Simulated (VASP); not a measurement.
Method: PBE GGA, VASP's PBE PAW potentials (set 64) (plane waves; VASP).

VASP ran on this input.

KPOINTS:
```
kpoints
0
G
5 5 1
0 0 0
```

File POSCAR:
```
InSe
1
    4.0417300000     0.0000000000     0.0000000000
   -2.0208650000     3.5002410000     0.0000000000
    0.0000000000     0.0000000000    17.4284400000
In Se
4 4
Direct
  0.3238250000   0.6700960000   0.3306900000
  0.6695730000   0.3244480000   0.6694360000
  0.6682560000   0.3333740000   0.8299710000
  0.3249520000   0.6623690000   0.1708470000
  0.3351090000   0.6711880000   0.5966700000
  0.6745780000   0.3331640000   0.4027730000
  0.6662010000   0.3419530000   0.0970770000
  0.3375050000   0.6634070000   0.9025350000
```

**INCAR**
```
SYSTEM=InSe
PREC=Accurate; ENCUT=300; LREAL=.FALSE.
LASPH=.TRUE.
EDIFF=1E-6; NELM=100; ALGO=Normal
LMAXMIX=4
ISMEAR=-1; SIGMA=0.01
GGA=PE
ISIF=2
LWAVE=.FALSE.; LCHARG=.FALSE.
```

POTCAR, in this order: In_d Se (PBE.64 set). Program: vasp_std.

At this cut-off the stress carries a Pulay error, which pulls relaxed volumes low.

Question: Predict the energy per atom (σ→0), pressure, largest force.

Answer: 
- energy per atom (σ→0): -3.538 eV/atom
- pressure: 1.44 GPa
- largest force: 0.482 eV/Å

**OSZICAR**
```
...
DAV:   8    -0.282970406178E+02    0.98161E-02   -0.11013E-01  1674   0.318E+00    0.977E-01
DAV:   9    -0.282998427972E+02   -0.28022E-02   -0.18844E-02  1444   0.607E-01    0.341E-01
DAV:  10    -0.283003575434E+02   -0.51475E-03   -0.14324E-03  1687   0.370E-01    0.181E-01
DAV:  11    -0.283007479118E+02   -0.39037E-03   -0.84616E-04  1516   0.164E-01    0.558E-02
DAV:  12    -0.283007413216E+02    0.65902E-05   -0.58404E-05  1631   0.376E-02    0.291E-02
DAV:  13    -0.283007552399E+02   -0.13918E-04   -0.39295E-05  1500   0.325E-02    0.812E-03
DAV:  14    -0.283007548713E+02    0.36860E-06   -0.39762E-06  1172   0.172E-02
   1 F= -.28300755E+02 E0= -.28300755E+02  d E =-.296454E-11
```

The structure comes from a computed database's InSe entry. The cell was not relaxed at this level, atoms are displaced from their ideal sites.
